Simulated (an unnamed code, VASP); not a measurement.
Two plane-wave programs on CsAs2Au3

```
As Au Cs
1.0
     6.22995    0.00000    0.00000
    -3.11497    5.39530    0.00000
     0.00000    0.00000    5.16270
As Au Cs
2 3 1
Cartesian
  3.1153 1.7983 1.6113
  -0.0003 3.5970 3.5514
  3.1150 0.0000 0.0000
  -1.5575 2.6976 0.0000
  1.5575 2.6976 0.0000
  0.0000 0.0000 2.5813
```

Alike in both runs: task single point; functional PBE; k mesh 6 × 6 × 7; no spin polarisation.

|  | VASP | unnamed code |
| --- | --- | --- |
| version | VASP 6.6.1 | unnamed code |
| potentials or method | VASP PAW PBE potentials, release 64 (As, Au, Cs_sv) | PAW plane waves |
| plane-wave cutoff (eV) | 520 | 420 |
| occupations | fermi-dirac, width 0.1 eV | fermi-dirac |
| valence electrons in the cell | 52 | 96 |

The unnamed code gave:

```
pressure (GPa)                                  : 3.8
largest component of the traceless stress (GPa) : 0.79
rms of the force components (eV/Å)              : 0.461
```

Q: What did VASP give for the same quantities?

A: Pressure (GPa): 3.9; largest component of the traceless stress (GPa): 0.78; rms of the force components (eV/Å): 0.468.

Atom by atom the forces differ by 0.007 eV/Å (rms over components). The two sets of potentials don't hold the same shells in valence. The unnamed code warned: «structure_snapped_to_symmetry».

Caveats: forces of over 1 eV/Å show positions far from the minimum, so gaps and moduli don't describe the material at rest. Spin-orbit coupling is left out, which matters for the levels of Au, Cs.
